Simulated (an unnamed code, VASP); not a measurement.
# Zr2CO2 (Zr2CO2 MXene, 4 layers): VASP beside the unnamed code, part 2 of 2

Aim: how closely do two programs agree when they are given the same cell, functional and k mesh? The structure shown is the start of the unnamed-code relaxation below; VASP solves that cell, so the two are compared at the walk's first step.

VASP 6.6.1 and the unnamed code.

So far: Set-up; the unnamed code: relaxation, PBE with D4.

## (3) VASP: single point, PBE with D4, start cell

Level of this step: PBE with D4; plane waves and PAW (C, Zr_sv, O) (VASP).

The same cell, functional, mesh and smearing now go to VASP, with its own data sets.

Lines of VASP's logs that name or quote its potential files are left out.

File INCAR:

```
SYSTEM = Zr2CO2
PREC = Accurate
ENCUT = 520
EDIFF = 1E-06
NELM = 120
ISMEAR = -1
SIGMA = 0.05
LREAL = Auto
ALGO = Normal
GGA = PE
IVDW = 13
NBANDS = 376
LASPH = .TRUE.
LORBIT = 11
LWAVE = .FALSE.
LCHARG = .FALSE.
ISIF = 2
GGA_COMPAT = .FALSE.
EFERMI = MIDGAP
KPAR = 4
```

File POSCAR:

```
Zr2CO2
1.0
    6.7524000000      0.0000000000      0.0000000000
   -3.3762000000      5.8477500000      0.0000000000
    0.0000000000      0.0000000000     40.7800000000
C Zr O
16 32 32
Direct
    0.0040396526      0.0001710059      0.2283496812
    0.0035034945      0.5016459322      0.2282000981
    0.4975083668      0.9955794964      0.2283006376
    0.4971679887      0.4989269377      0.2279401667
    0.4159950740      0.8343892950      0.4104389407
    0.4191179599      0.3364883930      0.4103408534
    0.9177774159      0.8345774016      0.4104610103
    0.9163161265      0.3334615878      0.4103997057
    0.9998099755      0.0021375743      0.5900294262
    0.9997841270      0.5003975888      0.5899190780
    0.5025800955      0.0010431362      0.5899705738
    0.5015172173      0.5029455774      0.5898994605
    0.4174430996      0.8362190586      0.7722609122
    0.4172324329      0.3314437177      0.7717091712
    0.9178443056      0.8352443247      0.7720794507
    0.9191212261      0.3329998717      0.7716797450
    0.1670389336      0.3349664401      0.2619298676
    0.3320159627      0.1634987816      0.1944801373
    0.1671522250      0.8351930230      0.2614394311
    0.3312149098      0.6648882049      0.1941490927
    0.6676949713      0.3345902270      0.2615399706
    0.8317342200      0.1671412082      0.1940706229
    0.6669695993      0.8342353897      0.2615203531
    0.8358568106      0.6686332350      0.1946591466
    0.5832105487      0.1654140481      0.4442692496
    0.7549972859      0.0020862725      0.3765693968
    0.5848627292      0.6682741225      0.4443207455
    0.7490628767      0.5000213757      0.3766797450
    0.0818984291      0.1645077166      0.4439504659
    0.2523096538      0.9990509170      0.3763805787
    0.0835107630      0.6674361934      0.4440804316
    0.2496795614      0.5010474114      0.3769396763
    0.1663322079      0.3353597538      0.6230407062
    0.3323022992      0.1661151725      0.5568293281
    0.1648009814      0.8338078748      0.6233496812
    0.3358634752      0.6666324655      0.5562089259
    0.6650203732      0.3336838955      0.6230505150
    0.8320727894      0.1646787226      0.5565988230
    0.6634336682      0.8299773417      0.6235507602
    0.8307127774      0.6655722286      0.5564001962
    0.5821357109      0.1653969475      0.8053089750
    0.7527537655      0.0039673379      0.7385703776
    0.5832485647      0.6654012227      0.8058092202
    0.7502433875      0.5008422043      0.7390093183
    0.0827535470      0.1695352914      0.8052501226
    0.2485630023      0.9994955325      0.7381804806
    0.0844746115      0.6676756017      0.8059906817
    0.2529963306      0.5025864649      0.7382295243
    0.3355075856      0.1665426874      0.2841907798
    0.1688015989      0.3358556710      0.1715105444
    0.3359308143      0.6669744774      0.2843305542
    0.1633669107      0.8342866915      0.1713609613
    0.8343821039      0.1682014450      0.2844090240
    0.6660123281      0.3344534223      0.1715301618
    0.8356402687      0.6668376726      0.2846297205
    0.6660616348      0.8341669873      0.1721088769
    0.7477629577      0.9986063016      0.4666503188
    0.5848785910      0.1676542260      0.3541809711
    0.7504566956      0.5015946304      0.4667999019
    0.5820989007      0.6648198025      0.3535507602
    0.2513988944      0.0029755034      0.4666405101
    0.0819018275      0.1659954683      0.3538891614
    0.2521262064      0.5016459322      0.4670696420
    0.0815481188      0.6617929973      0.3539308485
    0.3352013317      0.1670557052      0.6462702305
    0.1673634718      0.3330682741      0.5334404120
    0.3368143998      0.6688897439      0.6464492398
    0.1655785650      0.8340301825      0.5334404120
    0.8355769749      0.1693471848      0.6461598823
    0.6671247214      0.3343679193      0.5334502207
    0.8348380975      0.6663588560      0.6463094654
    0.6682211649      0.8315847976      0.5334306032
    0.7502401206      0.9985549998      0.8284404120
    0.5816676593      0.1673635159      0.7156302109
    0.7534630341      0.5015946304      0.8277709662
    0.5824555136      0.6634004532      0.7154904365
    0.2488562884      0.9993416271      0.8280308975
    0.0820950860      0.1649010303      0.7149092692
    0.2531348125      0.5027745714      0.8283692987
    0.0833087457      0.6664101578      0.7154806278
```

File KPOINTS:

```
Automatic mesh
0
Gamma
2 2 1
0 0 0
```

Potentials, in the order of the species: C, Zr_sv and O (PBE family, release 64).

The run is started by

```console
$ mpirun -np 8 vasp_std
```

Numbers of over 12 decimals in the logs are rounded to 6 here.

Log:

```text
[banner, memory and clock lines left out]
running    8 mpi-ranks, on    1 nodes
[...]
|                                                                             |
|           W    W    AA    RRRRR   N    N  II  N    N   GGGG   !!!           |
|           W    W   A  A   R    R  NN   N  II  NN   N  G    G  !!!           |
|           W    W  A    A  R    R  N N  N  II  N N  N  G       !!!           |
|           W WW W  AAAAAA  RRRRR   N  N N  II  N  N N  G  GGG   !            |
|           WW  WW  A    A  R   R   N   NN  II  N   NN  G    G                |
|           W    W  A    A  R    R  N    N  II  N    N   GGGG   !!!           |
|                                                                             |
|     For optimal performance we recommend to set                             |
|       NCORE = 2 up to number-of-cores-per-socket                            |
|     NCORE specifies how many cores store one orbital (NPAR=cpu/NCORE).      |
|     This setting can greatly improve the performance of VASP for DFT.       |
|     The default, NCORE=1 might be grossly inefficient on modern             |
|     multi-core architectures or massively parallel machines. Do your        |
|     Unfortunately you need to use the default for GW and RPA                |
|     calculations (for HF NCORE is supported but not extensively tested      |
|     yet).                                                                   |
|                                                                             |

 LDA part: xc-table for (Slater+PW92), standard interpolation
 POSCAR, INCAR and KPOINTS ok, starting setup
[...]
entering main loop
       N       E                     dE             d eps       ncg     rms          rms(c)
DAV:   1     0.722869900485E+04    0.72287E+04   -0.33640E+05  3072   0.163E+03
DAV:   2    -0.480262331482E+02   -0.72767E+04   -0.70462E+04  3520   0.480E+02
DAV:   3    -0.828307034321E+03   -0.78028E+03   -0.77185E+03  3904   0.141E+02
DAV:   4    -0.903989221985E+03   -0.75682E+02   -0.75594E+02  5016   0.370E+01
[...]
DAV:  25    -0.754713752461E+03   -0.73236E-05   -0.20665E-07  1888   0.558E-04    0.373E-04
DAV:  26    -0.754713756444E+03   -0.39823E-05   -0.21771E-07  1864   0.449E-04    0.135E-04
DAV:  27    -0.754713757441E+03   -0.99708E-06   -0.47443E-08  1784   0.303E-04
   1 F= -.76863242E+03 E0= -.76863224E+03  d E =-.365936E-03
```

Hardware: 8 MPI ranks of AMD EPYC 7R43 (Zen 3), shared host.

Parts of OUTCAR (step 3):

```text
  FREE ENERGIE OF THE ION-ELECTRON SYSTEM (eV)
  ---------------------------------------------------
  free  energy   TOTEN  =      -768.6324227652 eV

  energy  without entropy=     -768.6320568288  energy(sigma->0) =     -768.63223980
```

## (4) Side by side

Known differences besides the potentials themselves: the cutoff is 420 eV in the unnamed code and 520 eV in VASP (PREC = Accurate, projectors in real space). Total energies have different zeros and are not compared.

Forces on 10 of the 80 atoms, those with the largest forces and the largest differences (eV/Å; atoms numbered as in POSCAR):

```
atom         unnamed x, y, z            VASP x, y, z
Zr33   -0.208, -0.239, 1.193   -0.207, -0.239, 1.190
Zr34  -0.030, -0.172, -1.247  -0.029, -0.171, -1.245
Zr36  -0.438, -0.054, -0.960  -0.441, -0.053, -0.960
Zr37    0.310, -0.162, 1.235    0.312, -0.160, 1.232
Zr39     0.076, 0.399, 1.057     0.080, 0.404, 1.054
Zr40   0.373, -0.026, -1.036   0.376, -0.026, -1.035
Zr44   -0.053, 0.013, -1.208   -0.052, 0.016, -1.206
 O65  -0.085, -0.015, -0.799  -0.087, -0.016, -0.773
 O67  -0.132, -0.080, -0.762  -0.139, -0.082, -0.738
 O71   -0.086, 0.032, -0.752   -0.086, 0.033, -0.727
```

The forces differ by 7.8 meV/Å r.m.s., which is 1.9 % of the r.m.s. force of 0.418 eV/Å (both taken over all components). Where the cell holds vacuum, a pressure given here is an average over it and none of the material.

## (5) Summary of results

```json
{
  "r.m.s. force difference (single point, PBE with D4, start cell)": "1.9 % of the r.m.s. force"
}
```

The r.m.s. force difference is 1.9 % of the r.m.s. force (single point, PBE with D4, start cell), within the 3 % picked in this series as the mark of a large difference. VASP runs on this material, other cells and data sets included, that failed, so that no pair exists: single point, PBE (timeout). Such differences can come from data sets, numerical settings and the points named under the comparisons, not from the functional's error against experiment.

[Lines on the potential files, build, host, timing and source positions are cut from VASP's logs without a mark.]

[Logs are printed without paths, hosts, clocks, repeated set-up lines and the standing remarks that a program may print on its own settings, such as how far it seeks lower states.]

[Hosts, paths, dates, database ids (printed as entryN), source tags and the programs' standing remarks are cut or masked in the printed files.]

[VASP runs that did not converge can be left out without a line of their own.]
